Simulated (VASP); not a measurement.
# YbRu (Fm-3m) in VASP: notebook, part 2 of 2

VASP 6.6.1. The steps go on from the part before.

### 3 Relaxation of cell and atoms, PBE, collinear spin, ferromagnetic start

Input file INCAR:

```
SYSTEM = YbRu
PREC = Accurate
ENCUT = 600
EDIFF = 1E-7
ISMEAR = -1
SIGMA = 0.05
LREAL = .False.
LASPH = .True.
NELM = 150
ALGO = Normal
ISIF = 3
LWAVE = .False.
LCHARG = .False.
ISPIN = 2
MAGMOM = 1 1
LORBIT = 11
LMAXMIX = 6
GGA = PE
IBRION = 2
NSW = 60
EDIFFG = -0.005
```

Input file KPOINTS:

```
Automatic mesh
0
Gamma
  6 6 6
  0 0 0
```

Input file POSCAR:

```
YbRu
1.0
    0.0000000000      2.7745200000      2.7745200000
    2.7745200000      0.0000000000      2.7745200000
    2.7745200000      2.7745200000      0.0000000000
Yb Ru
1 1
Direct
    0.5000000000      0.5000000000      0.5000000000
    0.0000000000      0.0000000000      0.0000000000
```

Potentials or basis: VASP PAW PBE potentials, release 64 (Yb, Ru_pv).

On the command line:

```
cat potpaw_PBE.64/Yb/POTCAR potpaw_PBE.64/Ru_pv/POTCAR > POTCAR
mpirun -np 1 vasp_std > vasp.out
```

OUTCAR:

```text
SYSTEM = YbRu
   PREC = Accurate
   ENCUT = 600
   EDIFF = 1E-7
   ISMEAR = -1
   LREAL = .False.
   LASPH = .True.
   NELM = 150
   ISIF = 3
   ISPIN = 2
   LORBIT = 11
   GGA = PE
   IBRION = 2
   NSW = 60
   EDIFFG = -0.005

 ion  position               nearest neighbor table
   1  0.500  0.500  0.500-   2 2.77   2 2.77   2 2.77   2 2.77   2 2.77   2 2.77
   2  0.000  0.000  0.000-   1 2.77   1 2.77   1 2.77   1 2.77   1 2.77   1 2.77

  LATTYP: Found a face centered cubic cell.
 ALAT       =     5.5490400000

  Lattice vectors:

 A1 = (   0.0000000000,   2.7745200000,   2.7745200000)
 A2 = (   2.7745200000,   0.0000000000,   2.7745200000)
 A3 = (   2.7745200000,   2.7745200000,   0.0000000000)

Analysis of symmetry for initial positions (statically):
=====================================================================
 Subroutine PRICEL returns:
 Original cell was already a primitive cell.

 Routine SETGRP: Setting up the symmetry group for a
 face centered cubic supercell.

 Subroutine GETGRP returns: Found 48 space group operations
 (whereof 48 operations were pure point group operations)
 out of a pool of 48 trial point group operations.

The static configuration has the point symmetry O_h .

Analysis of symmetry for dynamics (positions and initial velocities):
=====================================================================
 Subroutine PRICEL returns:
 Original cell was already a primitive cell.

 Routine SETGRP: Setting up the symmetry group for a
 face centered cubic supercell.

 Subroutine GETGRP returns: Found 48 space group operations
 (whereof 48 operations were pure point group operations)
 out of a pool of 48 trial point group operations.

The dynamic configuration has the point symmetry O_h .

Analysis of structural, dynamic, and magnetic symmetry:
=====================================================================
 Subroutine PRICEL returns:
 Original cell was already a primitive cell.

 Routine SETGRP: Setting up the symmetry group for a
 face centered cubic supercell.

 Subroutine GETGRP returns: Found 48 space group operations
 (whereof 48 operations were pure point group operations)
 out of a pool of 48 trial point group operations.

The overall configuration has the point symmetry O_h .

 Subroutine INISYM returns: Found 48 space group operations
 (whereof 48 operations are pure point group operations),
 and found     1 'primitive' translations

----------------------------------------------------------------------------------------

                                     Primitive cell

  volume of cell :      42.7163

  direct lattice vectors                    reciprocal lattice vectors
     0.000000000  2.774520000  2.774520000    -0.180211352  0.180211352  0.180211352
     2.774520000  0.000000000  2.774520000     0.180211352 -0.180211352  0.180211352
     2.774520000  2.774520000  0.000000000     0.180211352  0.180211352 -0.180211352

  length of vectors
     3.923763813  3.923763813  3.923763813     0.312135218  0.312135218  0.312135218

  position of ions in fractional coordinates (direct lattice)
     0.500000000  0.500000000  0.500000000
     0.000000000  0.000000000  0.000000000
[... 54 lines left out ...]
   dimension x,y,z NGXF=    64 NGYF=   64 NGZF=   64
   ions per type =               1   1
   NGX,Y,Z   is equivalent  to a cutoff of  13.56, 13.56, 13.56 a.u.
   NGXF,Y,Z  is equivalent  to a cutoff of  27.12, 27.12, 27.12 a.u.
 SYSTEM =  YbRu
   PREC   = accura    normal or accurate (medium, high low for compatibility)
   ISTART =      0    job   : 0-new  1-cont  2-samecut
   ICHARG =      2    charge: 1-file 2-atom 10-const
   ISPIN  =      2    spin polarized calculation?
   LNONCOLLINEAR =      F non collinear calculations
   LSORBIT =      F    spin-orbit coupling
   LASPH  =      T    aspherical Exc in radial PAW
   ENCUT  =  600.0 eV  44.10 Ry    6.64 a.u.   7.84  7.84  7.84*2*pi/ulx,y,z
   NELM   =    150;   NELMIN=  2; NELMDL= -5     # of ELM steps
   EDIFF  = 0.1E-06   stopping-criterion for ELM
   LREAL  =      F    real-space projection
   EDIFFG = -.5E-02   stopping-criterion for IOM
   NSW    =     60    number of steps for IOM
   IBRION =      2    ionic relax: 0-MD 1-quasi-New 2-CG
   NFREE  =      1    steps in history (QN), initial steepest desc. (CG)
   ISIF   =      3    stress and relaxation
   ISYM   =      2    0-nonsym 1-usesym 2-fastsym
   POTIM  = 0.5000    time-step for ionic-motion
   TEBEG  =    0.0;   TEEND  =   0.0 temperature during run
   PSTRESS=    0.0 pullay stress
   NELECT =      38.0000    total number of electrons
   NUPDOWN=      -1.0000    fix difference up-down
   EMIN   =  10.00;   EMAX   =-10.00  energy-range for DOS
   EFERMI =   0.00;   METHOD = LEGACY
   ISMEAR =    -1;   SIGMA  =   0.05  broadening in eV -4-tet -1-fermi 0-gaus
   EFERMI_NEDOS =   21; number of points for ismear=-14 and -15
   IALGO  =     38    algorithm
   IMIX   =      4    mixing-type and parameters
     AMIX     =   0.40;   BMIX     =  1.00
     AMIX_MAG =   1.60;   BMIX_MAG =  1.00
  volume/ion in A,a.u.               =      21.36       144.13
  Fermi-wavevector in a.u.,A,eV,Ry     =   1.574484  2.975343 33.728828  2.478999
  Thomas-Fermi vector in A             =   2.675611
   LORBIT       =     11    0 simple, 1 ext, 2 COOP (PROOUT), +10 PAW based schemes
   GGA     = PE    functional components
   LHFCALC =     F    Hartree Fock is set to
   AEXX    =    0.0000 exact exchange contribution
   IVDW    =     0    specifies the selected vdW correction
   LEPSILON=     F    determine dielectric tensor
   LRPA    =     F    only Hartree local field effects (RPA)
 conjugate gradient relaxation of ions
 spin polarized calculation
  energy-cutoff  :      600.00
  volume of cell :       42.72
 maximum number of plane-waves:      1458
   NGX = 15   NGY = 15   NGZ = 15

--------------------------------------- Ionic step        1  -------------------------------------------

 number of electron      37.9999995 magnetization       0.9513837

 Free energy of the ion-electron system (eV)
  ---------------------------------------------------
  ext. energy  EPLUGINS =         0.00000000
  ---------------------------------------------------
  free energy    TOTEN  =       -11.44139340 eV

  energy without entropy =      -11.40631071  energy(sigma->0) =      -11.42385205

------------------------ aborting loop because EDIFF is reached ----------------------------------------

  FORCE on cell =-STRESS in cart. coord.  units (eV):
  Direction    XX          YY          ZZ          XY          YZ          ZX
  --------------------------------------------------------------------------------------
  -------------------------------------------------------------------------------------
  Total        0.2301009      0.2301009      0.2301009      0.0000000      0.0000000     -0.0000000
  in kB        8.6304868      8.6304868      8.6304868      0.0000000      0.0000000     -0.0000000
  external PRESSURE =       8.6304868 kB  Pullay stress =       0.0000000 kB
[... 167 lines left out ...]
--------------------------------------- Ionic step        6  -------------------------------------------

 number of electron      37.9999995 magnetization       0.9762721

 Free energy of the ion-electron system (eV)
  ---------------------------------------------------
  ext. energy  EPLUGINS =         0.00000000
  ---------------------------------------------------
  free energy    TOTEN  =       -11.44265901 eV

  energy without entropy =      -11.40700162  energy(sigma->0) =      -11.42483032

 E-fermi :   4.3917     XC(G=0): -11.5273

 val. band max:        4.3572028998   @ k =   0.5000   0.0000   0.0000
 cond. band min:       4.4332368708   @ k =   0.5000   0.0000   0.0000
 fundamental gap:      0.0760339710
 Fermi energy:         4.3916859019

 spin component 1

 k-point     1 :       0.0000    0.0000    0.0000
  band No.  band energies     occupation
      1     -46.7652      1.00000
      2     -37.3293      1.00000
      3     -37.3293      1.00000
      4     -37.3293      1.00000
      5     -18.8689      1.00000
      6     -18.8689      1.00000
[... 421 lines left out ...]
     23       8.1049      0.00000
     24      11.3260      0.00000
 Fermi energy:         4.3916859019

 spin component 2

 k-point     1 :       0.0000    0.0000    0.0000
  band No.  band energies     occupation
      1     -46.6610      1.00000
      2     -36.7897      1.00000
      3     -36.7897      1.00000
      4     -36.7897      1.00000
      5     -18.8110      1.00000
      6     -18.8110      1.00000
[... 450 lines left out ...]
  FREE ENERGIE OF THE ION-ELECTRON SYSTEM (eV)
  ---------------------------------------------------
  free  energy   TOTEN  =       -11.4426590088 eV

  energy  without entropy=      -11.4070016218  energy(sigma->0) =      -11.42483032

 reached required accuracy - stopping structural energy minimisation

 total charge

# of ion       s       p       d       f       tot
--------------------------------------------------
    1        2.230   6.052   0.605  13.393  22.281
    2        0.337   6.052   6.304   0.000  12.693
--------------------------------------------------
tot          2.567  12.104   6.909  13.393  34.974

 magnetization (x)

# of ion       s       p       d       f       tot
--------------------------------------------------
    1       -0.004  -0.012  -0.018   0.274   0.240
    2        0.013  -0.002   0.723   0.000   0.735
--------------------------------------------------
tot          0.009  -0.013   0.704   0.274   0.974
```

CONTCAR:

```text
YbRu
   1.00000000000000
     0.0000000000000000    2.7889468964520856    2.7889468964520856
     2.7889468964520856    0.0000000000000000    2.7889468964520856
     2.7889468964520856    2.7889468964520856   -0.0000000000000000
  Yb              Ru
     1     1
Direct
     0.5000000000000000    0.5000000000000000    0.5000000000000000
     0.0000000000000000    0.0000000000000000    1.0000000000000000

  0.00000000E+00  0.00000000E+00  0.00000000E+00
  0.00000000E+00  0.00000000E+00  0.00000000E+00
```

It took 7 min on 1 thread of Intel Xeon Platinum 8259CL at 2.50GHz (Skylake/Cascade Lake), shared host; peak memory 0.24 GiB.

Results:

* Free energy: -11.4427 eV
* Relaxed volume: 21.69 Å³/atom
* Relaxed cell: a = 3.944 Å, b = 3.944 Å, c = 3.944 Å, α = 60.00°, β = 60.00°, γ = 60.00°
* Space group after relaxing (to 0.05 Å): Fm-3m (No. 225)
* Energy gained by relaxing: 0.6 meV/atom
* Ionic steps: 6
* Pressure after relaxing: 0.0 GPa
* Band gap on the k mesh: none (metal or under the smearing width)
* Net moment: 0.98 μB per cell
* Site moments: Yb +0.24; Ru +0.73 μB
* Valence electrons inside the program's atomic spheres: Yb 22.28; Ru 12.69

Step by step:
```csv
step,energy change (eV),largest force (eV/Å),pressure (GPa),volume (Å³)
1,0.0000,0.0000,0.86,42.72
2,-0.0012,0.0000,-0.30,43.43
3,-0.0014,0.0000,0.24,43.24
4,-0.0013,0.0000,0.05,43.32
5,-0.0013,0.0000,0.08,43.34
6,-0.0013,0.0000,0.03,43.39
```

Final structure:
```
Yb Ru
1.0
     0.00000    2.78895    2.78895
     2.78895    0.00000    2.78895
     2.78895    2.78895    0.00000
Yb Ru
1 1
Direct
  0.50000 0.50000 0.50000
  0.00000 0.00000 0.00000
```

Levels at points of the mesh, in eV from the Fermi level:
Spin up:
```tsv
k point	band 16	band 17	band 18	band 19	band 20	band 21	band 22	band 23	band 24
(0.00, 0.00, 0.00)	-0.74	-0.66	-0.66	-0.66	-0.66	6.13	6.13	6.13	8.58
(0.50, 0.00, 0.00)	-0.57	-0.37	-0.37	0.04	0.04	1.45	2.71	2.71	6.17
(0.50, 0.50, 0.00)	-0.71	-0.58	-0.58	-0.38	-0.38	1.22	5.23	6.07	6.07
```
Spin down:
```csv
k point,band 16,band 17,band 18,band 19,band 20,band 21
"(0.00, 0.00, 0.00)",-0.53,-0.52,-0.40,-0.40,-0.40,6.30
"(0.50, 0.00, 0.00)",-0.40,-0.03,-0.03,0.44,0.44,1.83
"(0.50, 0.50, 0.00)",-0.47,-0.43,-0.37,0.25,0.25,1.22
```

Caveat: spin-orbit coupling is left out, which moves the levels of the heavy elements; without U or exact exchange the f levels are misplaced, which can close gaps and shift moments and volumes.

### 4 The reference run

An earlier run on the cell as given: functional PBE; potentials or basis VASP PAW PBE potentials, release 64 (Yb, Ru_pv); cutoff 520 eV; k mesh 8 × 8 × 8; occupations fermi-dirac, width 0.05 eV; collinear spin, ferromagnetic start; starting moments [1.0, 1.0] μB.

* Pressure: 0.7 GPa
* Band gap on the k mesh: none (metal or under the smearing width)
* Net moment: 1.05 μB per cell
* Site moments: Yb +0.28; Ru +0.77 μB
* Valence electrons inside the program's atomic spheres: Yb 22.30; Ru 12.71

### 5 Overview

| task | level | cell | k mesh | cutoff (eV) | smearing | gap on the mesh (eV) | pressure (GPa) | moment (μB) |
| --- | --- | --- | --- | --- | --- | --- | --- | --- |
| relaxation of the atoms | RPBE | atoms relaxed | 8 × 8 × 8 | 520 | methfessel-paxton 0.1 eV | none | 4.0 | 1.03 |
| relaxation of cell and atoms | PBE | relaxed | 6 × 6 × 6 | 600 | fermi-dirac 0.05 eV | none | 0.0 | 0.98 |
| single point | PBE | as given | 8 × 8 × 8 | 520 | fermi-dirac 0.05 eV | none | 0.7 | 1.05 |

Alike in all rows: potentials or basis VASP PAW PBE potentials, release 64 (Yb, Ru_pv); spin collinear, ferromagnetic start.

Caveats: spin-orbit coupling is left out, which moves the levels of the heavy elements; without U or exact exchange the f levels are misplaced, which can close gaps and shift moments and volumes; the relaxation stopped at its first step, so nothing moved (some runs); the PAW data sets were made with another functional, which shifts forces and pressure a little (some runs).

Absolute energies hang on the potentials; compare differences alone.
